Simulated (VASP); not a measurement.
# VASP 6.6.1 run: SnI2

INCAR

```
ENCUT = 520
LWAVE = .FALSE.
AMIX = 0.4
GGA = PS
ISMEAR = 0
LASPH = .TRUE.
NSW = 0
NELM = 120
IMIX = 1
NBANDS = 21
PREC = Accurate
SIGMA = 0.01
EDIFF = 1E-7
LREAL = .FALSE.
ISIF = 2
IBRION = -1
LCHARG = .FALSE.
```

KPOINTS

```
KPOINTS created by Atomic Simulation Environment
0
Gamma
6 6 6
0 0 0
```

POSCAR

```
Sn I
 1.0000000000000000
    -0.0000000000000000    3.9144020073638610    3.9144020073638610
     3.9144020073638610   -0.0000000000000000    3.9144020073638610
     3.9144020073638610    3.9144020073638610   -0.0000000000000000
 Sn  I
   1   2
Cartesian
 -0.0000000000000000  0.0000000000000000  0.0000000000000000
  1.9572010036819305  1.9572010036819305  1.9572010036819305
  5.8716030110457913  5.8716030110457913  5.8716030110457913
```

The recommended PBE PAW datasets give the neutral cell 28 valence electrons.

Command

```
mpirun -np 1 vasp_std
```

Q: How does this run end, and what does it give?

A: It converged. Results: gap between bands v and c on the k mesh 1.42 eV; least direct gap on the k mesh 1.64 eV; pressure -1.5 GPa. Band v is the last that the valence electrons fill when counted band by band, and c is the next.

OSZICAR

```
N       E                     dE             d eps       ncg     rms          rms(c)
DAV:   1     0.205869007100E+03    0.20587E+03   -0.12082E+04   672   0.131E+03
DAV:   2     0.157786192761E+02   -0.19009E+03   -0.18208E+03   722   0.331E+02
DAV:   3    -0.810223844573E+01   -0.23881E+02   -0.23332E+02   827   0.107E+02
DAV:   4    -0.907681580917E+01   -0.97458E+00   -0.97342E+00   796   0.229E+01
DAV:   5    -0.911404513889E+01   -0.37229E-01   -0.37228E-01   915   0.474E+00    0.400E+00
DAV:   6    -0.886034938061E+01    0.25370E+00   -0.52921E-01   777   0.428E+00    0.249E+00
DAV:   7    -0.884395787997E+01    0.16392E-01   -0.11682E-01   782   0.139E+00    0.155E+00
DAV:   8    -0.884338647351E+01    0.57141E-03   -0.66481E-03   855   0.457E-01    0.916E-01
DAV:   9    -0.884348962109E+01   -0.10315E-03   -0.86109E-04   772   0.209E-01    0.555E-01
DAV:  10    -0.884369514256E+01   -0.20552E-03   -0.26227E-04   742   0.119E-01    0.337E-01
...
DAV:  16    -0.884404422534E+01   -0.85560E-05   -0.20725E-06   732   0.824E-03    0.193E-02
DAV:  17    -0.884404889105E+01   -0.46657E-05   -0.10942E-06   727   0.566E-03    0.121E-02
DAV:  18    -0.884405144999E+01   -0.25589E-05   -0.59395E-07   737   0.394E-03    0.768E-03
DAV:  19    -0.884405286157E+01   -0.14116E-05   -0.32372E-07   602   0.277E-03    0.483E-03
DAV:  20    -0.884405364562E+01   -0.78405E-06   -0.19400E-07   599   0.213E-03    0.309E-03
DAV:  21    -0.884405408440E+01   -0.43879E-06   -0.10787E-07   604   0.153E-03    0.198E-03
DAV:  22    -0.884405432986E+01   -0.24545E-06   -0.61628E-08   578   0.111E-03    0.127E-03
DAV:  23    -0.884405446747E+01   -0.13761E-06   -0.35102E-08   564   0.823E-04    0.815E-04
DAV:  24    -0.884405454421E+01   -0.76742E-07   -0.21007E-08   495   0.628E-04
   1 F= -.88440545E+01 E0= -.88440545E+01  d E =-.287507E-12
```

Standard output (part)

```
POSCAR found type information on POSCAR SnI
 POSCAR found :  2 types and       3 ions
 LDA part: xc-table for (Slater+PW92), standard interpolation
 POSCAR, INCAR and KPOINTS ok, starting setup
 WAVECAR not read
 entering main loop
```

On sound settings PBEsol gives a gap of 1.42 eV on its mesh and a pressure of -1.5 GPa for the intended cell.

Timing: the VASP run behind this (3 atoms in its input) took 67 s (wall time) on one MPI rank of Intel Xeon Platinum 8488C. The host was shared with other jobs, which can slow a run.
